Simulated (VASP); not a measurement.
# WS2F (Pm) in VASP: single point with PBE

Aim: the single point of WS2F with PBE.

Program: VASP 6.6.1. These are calculated values, not measurements. Logs are shortened: lines on timing, memory, paths and dates and some standing lists are left out, and cuts for length are marked.

**1. The cell of the first run**

The typed cell holds 4 atoms: a = 3.226 Å, b = 6.853 Å, c = 3.214 Å, α = 90.00°, β = 119.88°, γ = 90.00°.

The cell was generated, and may not be a known phase.

**2. Single point, PBE**

Input file INCAR:

```
SYSTEM = WS2F
PREC     = Accurate       ! precision mode
ENCUT    = 600            ! plane-wave cutoff, eV
EDIFF    = 1E-6           ! SCF threshold, eV
ISMEAR   = 0              ! smearing method
SIGMA    = 0.15           ! smearing width, eV
LREAL    = .False.        ! projectors in reciprocal space
LASPH    = .True.         ! aspherical terms in the spheres
NELM     = 120            ! most SCF steps
ALGO     = Normal         ! electronic algorithm
ISIF     = 2              ! what is computed and relaxed
LWAVE    = .False.        ! write WAVECAR
LCHARG   = .True.         ! write CHGCAR
GGA      = PE             ! functional
LELF     = .True.         ! ELF
LVHAR    = .True.       
NBANDS   = 24             ! bands
GGA_COMPAT= .False.
```

Input file KPOINTS:

```
Automatic mesh
0
Gamma
  4 2 4
  0 0 0
```

Input file POSCAR:

```
WS2F
1.0
    3.2257136070      0.0000000000     -0.0248134142
    0.0000000000      6.8534534769      0.0000000000
   -1.5797673145      0.0000000000      2.7994521115
W S F
1 2 1
Direct
    0.6492447060      0.0000000000      0.5393935200
   -0.0130627304      0.2243822126      0.2079804048
   -0.0130627304      0.7756177874      0.2079804048
    1.1164160848      0.5000000000      0.7732894403
```

Potentials or basis: VASP PAW PBE potentials, release 64 (W_sv, S, F).

The run is started by

```console
$ cat potpaw_PBE.64/W_sv/POTCAR potpaw_PBE.64/S/POTCAR potpaw_PBE.64/F/POTCAR > POTCAR
$ mpirun -np 1 vasp_std > vasp.out
```

OUTCAR:

```text
SYSTEM = WS2F
   PREC = Accurate
   ENCUT = 600
   EDIFF = 1E-6
   ISMEAR = 0
   LREAL = .False.
   LASPH = .True.
   NELM = 120
   ISIF = 2
   GGA = PE

 ion  position               nearest neighbor table
   1  0.649  0.000  0.539-   2 2.41   3 2.41   2 2.42   3 2.42   2 2.42   3 2.42
   2  0.987  0.224  0.208-   1 2.41   1 2.42   1 2.42
   3  0.987  0.776  0.208-   1 2.41   1 2.42   1 2.42
   4  0.116  0.500  0.773-

  LATTYP: Found a simple monoclinic cell.
 ALAT       =     3.2144357036
 B/A-ratio  =     2.1320860359
 C/A-ratio  =     1.0035382071
 COS(beta)  =    -0.4981447870

  Lattice vectors:

 A1 = (  -1.5797673145,   0.0000000000,   2.7994521115)
 A2 = (   0.0000000000,  -6.8534534769,   0.0000000000)
 A3 = (   3.2257136070,   0.0000000000,  -0.0248134142)

Analysis of symmetry for initial positions (statically):
=====================================================================
 Subroutine PRICEL returns:
 Original cell was already a primitive cell.

 Routine SETGRP: Setting up the symmetry group for a
 simple monoclinic supercell.

 Subroutine GETGRP returns: Found  2 space group operations
 (whereof  2 operations were pure point group operations)
 out of a pool of  4 trial point group operations.

The static configuration has the point symmetry C_1h.

Analysis of symmetry for dynamics (positions and initial velocities):
=====================================================================
 Subroutine PRICEL returns:
 Original cell was already a primitive cell.

 Routine SETGRP: Setting up the symmetry group for a
 simple monoclinic supercell.

 Subroutine GETGRP returns: Found  2 space group operations
 (whereof  2 operations were pure point group operations)
 out of a pool of  4 trial point group operations.

The dynamic configuration has the point symmetry C_1h.

 Subroutine INISYM returns: Found  2 space group operations
 (whereof  2 operations are pure point group operations),
 and found     1 'primitive' translations

----------------------------------------------------------------------------------------

                                     Primitive cell

  volume of cell :      61.6196

  direct lattice vectors                    reciprocal lattice vectors
     3.225713607  0.000000000 -0.024813414     0.311360511  0.000000000  0.175704794
     0.000000000  6.853453477  0.000000000     0.000000000  0.145911839  0.000000000
    -1.579767314  0.000000000  2.799452111     0.002759796  0.000000000  0.358770144

  length of vectors
     3.225809043  6.853453477  3.214435704     0.357515793  0.145911839  0.358780758

  position of ions in fractional coordinates (direct lattice)
     0.649244706  0.000000000  0.539393520
     0.986937270  0.224382213  0.207980405
     0.986937270  0.775617787  0.207980405
     0.116416085  0.500000000  0.773289440

  ion indices of the primitive-cell ions
   primitive index   ion index
                 1           1
                 2           2
                 3           3
                 4           4

----------------------------------------------------------------------------------------

 KPOINTS: Automatic mesh

Automatic generation of k-mesh.
 Grid dimensions read from file:
 generate k-points for:    4    2    4

 Generating k-lattice:

  Cartesian coordinates                     Fractional coordinates (reciprocal lattice)
     0.077840128  0.000000000  0.043926199     0.250000000  0.000000000 -0.000000000
     0.000000000  0.072955919  0.000000000     0.000000000  0.500000000  0.000000000
     0.000689949  0.000000000  0.089692536     0.000000000  0.000000000  0.250000000

  Length of vectors
     0.089378948  0.072955919  0.089695190

  Shift w.r.t. Gamma in fractional coordinates (k-lattice)
     0.000000000  0.000000000  0.000000000

 Subroutine IBZKPT returns following result:
 ===========================================

 Found     20 irreducible k-points:

 Following reciprocal coordinates:
            Coordinates               Weight
  0.000000  0.000000  0.000000      1.000000
  0.250000  0.000000 -0.000000      2.000000
  0.500000  0.000000 -0.000000      1.000000
  0.000000  0.500000  0.000000      1.000000
  0.250000  0.500000 -0.000000      2.000000
  0.500000  0.500000 -0.000000      1.000000
[... 12 lines left out ...]
  0.250000  0.500000  0.500000      2.000000
  0.500000  0.500000  0.500000      1.000000
   k-points           NKPTS =     20   k-points in BZ     NKDIM =     20   number of bands    NBANDS=     24
   number of dos      NEDOS =    301   number of ions     NIONS =      4
   total plane-waves  NPLWV =  43904
   dimension x,y,z NGX =    28 NGY =   56 NGZ =   28
   dimension x,y,z NGXF=    56 NGYF=  112 NGZF=   56
   ions per type =               1   2   1
   NGX,Y,Z   is equivalent  to a cutoff of  14.43, 13.58, 14.48 a.u.
   NGXF,Y,Z  is equivalent  to a cutoff of  28.86, 27.17, 28.96 a.u.
 SYSTEM =  WS2F
   PREC   = accura    normal or accurate (medium, high low for compatibility)
   ISTART =      0    job   : 0-new  1-cont  2-samecut
   ICHARG =      2    charge: 1-file 2-atom 10-const
   ISPIN  =      1    spin polarized calculation?
   LNONCOLLINEAR =      F non collinear calculations
   LSORBIT =      F    spin-orbit coupling
   LASPH  =      T    aspherical Exc in radial PAW
   ENCUT  =  600.0 eV  44.10 Ry    6.64 a.u.   6.44 13.69  6.42*2*pi/ulx,y,z
   NELM   =    120;   NELMIN=  2; NELMDL= -5     # of ELM steps
   EDIFF  = 0.1E-05   stopping-criterion for ELM
   LREAL  =      F    real-space projection
   EDIFFG = 0.1E-04   stopping-criterion for IOM
   NSW    =      0    number of steps for IOM
   IBRION =     -1    ionic relax: 0-MD 1-quasi-New 2-CG
   NFREE  =      0    steps in history (QN), initial steepest desc. (CG)
   ISIF   =      2    stress and relaxation
   ISYM   =      2    0-nonsym 1-usesym 2-fastsym
   POTIM  = 0.5000    time-step for ionic-motion
   TEBEG  =    0.0;   TEEND  =   0.0 temperature during run
   PSTRESS=    0.0 pullay stress
   NELECT =      33.0000    total number of electrons
   NUPDOWN=      -1.0000    fix difference up-down
   EMIN   =  10.00;   EMAX   =-10.00  energy-range for DOS
   EFERMI =   0.00;   METHOD = LEGACY
   ISMEAR =     0;   SIGMA  =   0.15  broadening in eV -4-tet -1-fermi 0-gaus
   EFERMI_NEDOS =   21; number of points for ismear=-14 and -15
   IALGO  =     38    algorithm
   IMIX   =      4    mixing-type and parameters
     AMIX     =   0.40;   BMIX     =  1.00
     AMIX_MAG =   1.60;   BMIX_MAG =  1.00
  volume/ion in A,a.u.               =      15.40       103.96
  Fermi-wavevector in a.u.,A,eV,Ry     =   1.329453  2.512303 24.047571  1.767447
  Thomas-Fermi vector in A             =   2.458615
   LORBIT       =      0    0 simple, 1 ext, 2 COOP (PROOUT), +10 PAW based schemes
   GGA     = PE    functional components
   LHFCALC =     F    Hartree Fock is set to
   AEXX    =    0.0000 exact exchange contribution
   IVDW    =     0    specifies the selected vdW correction
   LEPSILON=     F    determine dielectric tensor
   LRPA    =     F    only Hartree local field effects (RPA)
 non-spin polarized calculation
 Gauss-broadening in eV      SIGMA  =   0.15
  energy-cutoff  :      600.00
  volume of cell :       61.62
 maximum number of plane-waves:      2076
 NGX is ok and might be reduce to    28
   NGX = 13   NGY = 27   NGZ = 13

 number of electron      32.9999996 magnetization

 Free energy of the ion-electron system (eV)
  ---------------------------------------------------
  ext. energy  EPLUGINS =         0.00000000
  ---------------------------------------------------
  free energy    TOTEN  =       -25.72893087 eV

  energy without entropy =      -25.68017078  energy(sigma->0) =      -25.70455082

 E-fermi :   5.3024     XC(G=0): -10.9964

 val. band max:        5.2525577689   @ k =   0.2500   0.5000   0.5000
 cond. band min:       5.3113571600   @ k =   0.0000   0.5000   0.5000
 fundamental gap:      0.0587993911
 Fermi energy:         5.3023838202

 k-point     1 :       0.0000    0.0000    0.0000
  band No.  band energies     occupation
      1     -68.5137      2.00000
      2     -32.7519      2.00000
      3     -32.6382      2.00000
      4     -32.6031      2.00000
      5     -15.2923      2.00000
      6      -9.1031      2.00000
[... 16 lines left out ...]
     23      14.3844      0.00000
     24      15.0205      0.00000

 k-point     2 :       0.2500    0.0000   -0.0000
  band No.  band energies     occupation
      1     -68.5067      2.00000
      2     -32.7867      2.00000
      3     -32.7250      2.00000
      4     -32.6376      2.00000
      5     -15.2059      2.00000
      6      -8.2545      2.00000
[... 16 lines left out ...]
     23      14.6185      0.00000
     24      15.0526      0.00000

 k-point     3 :       0.5000    0.0000   -0.0000
  band No.  band energies     occupation
      1     -68.4998      2.00000
      2     -32.9314      2.00000
      3     -32.6979      2.00000
      4     -32.6718      2.00000
      5     -15.1190      2.00000
      6      -7.1889      2.00000
[... 16 lines left out ...]
     23      14.2443      0.00000
     24      14.4892      0.00000

 k-point     4 :       0.0000    0.5000    0.0000
  band No.  band energies     occupation
      1     -68.5137      2.00000
      2     -32.7519      2.00000
      3     -32.6382      2.00000
      4     -32.6031      2.00000
      5     -15.2873      2.00000
      6      -9.2382      2.00000
[... 16 lines left out ...]
     23      14.0217      0.00000
     24      16.1279      0.00000

 k-point     5 :       0.2500    0.5000   -0.0000
  band No.  band energies     occupation
      1     -68.5067      2.00000
      2     -32.7867      2.00000
      3     -32.7250      2.00000
      4     -32.6376      2.00000
      5     -15.2040      2.00000
      6      -8.3661      2.00000
[... 16 lines left out ...]
     23      14.5820      0.00000
     24      14.9756      0.00000

 k-point     6 :       0.5000    0.5000   -0.0000
  band No.  band energies     occupation
      1     -68.4998      2.00000
      2     -32.9315      2.00000
      3     -32.6979      2.00000
      4     -32.6718      2.00000
      5     -15.1194      2.00000
      6      -7.2662      2.00000
[... 16 lines left out ...]
     23      13.6340      0.00000
     24      15.2908      0.00000
[... 271 lines left out ...]
 k-point    17 :       0.5000    0.0000    0.5000
  band No.  band energies     occupation
      1     -68.4995      2.00000
      2     -32.9091      2.00000
      3     -32.6997      2.00000
      4     -32.6973      2.00000
      5     -15.0779      2.00000
      6      -7.3065      2.00000
[... 16 lines left out ...]
     23      14.0634      0.00000
     24      14.4875      0.00000

 k-point    18 :       0.0000    0.5000    0.5000
  band No.  band energies     occupation
      1     -68.4995      2.00000
      2     -32.9097      2.00000
      3     -32.6991      2.00000
      4     -32.6973      2.00000
      5     -15.0779      2.00000
      6      -7.2301      2.00000
[... 16 lines left out ...]
     23      13.9431      0.00000
     24      14.7095      0.00000

 k-point    19 :       0.2500    0.5000    0.5000
  band No.  band energies     occupation
      1     -68.4995      2.00000
      2     -32.8485      2.00000
      3     -32.7619      2.00000
      4     -32.6974      2.00000
      5     -15.0783      2.00000
      6      -7.2541      2.00000
[... 16 lines left out ...]
     23      14.2451      0.00000
     24      15.1963      0.00000

 k-point    20 :       0.5000    0.5000    0.5000
  band No.  band energies     occupation
      1     -68.4995      2.00000
      2     -32.9091      2.00000
      3     -32.6997      2.00000
      4     -32.6973      2.00000
      5     -15.0777      2.00000
      6      -7.2312      2.00000
[... 16 lines left out ...]
     23      13.9414      0.00000
     24      14.7075      0.00000

------------------------ aborting loop because EDIFF is reached ----------------------------------------

  FORCE on cell =-STRESS in cart. coord.  units (eV):
  Direction    XX          YY          ZZ          XY          YZ          ZX
  --------------------------------------------------------------------------------------
  -------------------------------------------------------------------------------------
  Total       -0.1461141      0.1109470     -0.1297922      0.0000000      0.0000000     -0.0103212
  in kB       -3.7991254      2.8847421     -3.3747400      0.0000000      0.0000000     -0.2683633
  external PRESSURE =      -1.4297078 kB  Pullay stress =       0.0000000 kB

 VOLUME and BASIS-vectors are now :
 -----------------------------------------------------------------------------
  energy-cutoff  :      600.00
  volume of cell :       61.62
      direct lattice vectors                 reciprocal lattice vectors
     3.225713607  0.000000000 -0.024813414     0.311360511  0.000000000  0.175704794
     0.000000000  6.853453477  0.000000000     0.000000000  0.145911839  0.000000000
    -1.579767314  0.000000000  2.799452111     0.002759796  0.000000000  0.358770144

 POSITION                                       TOTAL-FORCE (eV/Angst)
 -----------------------------------------------------------------------------------
      1.24216      0.00000      1.49390         0.047063      0.000000      0.011512
      2.85502      1.53779      0.55774        -0.013384      0.069574      0.000567
      2.85502      5.31566      0.55774        -0.013384     -0.069574      0.000567
     -0.84609      3.42673      2.16190        -0.020296      0.000000     -0.012645
 -----------------------------------------------------------------------------------
    total drift:                                0.000288      0.000000      0.000183

  FREE ENERGIE OF THE ION-ELECTRON SYSTEM (eV)
  ---------------------------------------------------
  free  energy   TOTEN  =       -25.7289308666 eV

  energy  without entropy=      -25.6801707754  energy(sigma->0) =      -25.70455082
```

Wall time 39 s (1 thread of Intel Xeon 8481C, shared host); peak memory 0.22 GiB.

Results:

- Free energy: -25.7289 eV
- Pressure: -0.1 GPa
- Largest force: 0.071 eV/Å
- Band gap on the k mesh: zero (an odd number of electrons rules out a gap without spin polarisation)

Forces on the atoms (eV/Å):
```
W    0.047  0.000  0.012
S   -0.013  0.070  0.001
S   -0.013 -0.070  0.001
F   -0.020  0.000 -0.013
```

Caveat: the k points lie up to 0.56 Å⁻¹ apart, too coarse for converged energies and pressures of a metal; spin-orbit coupling is left out, which moves the levels of the heavy elements; an odd number of electrons without spin polarisation forces a metal; a magnetic or distorted state may lie lower.

The gap in the log of VASP goes by the Fermi energy; the results here count the filled bands.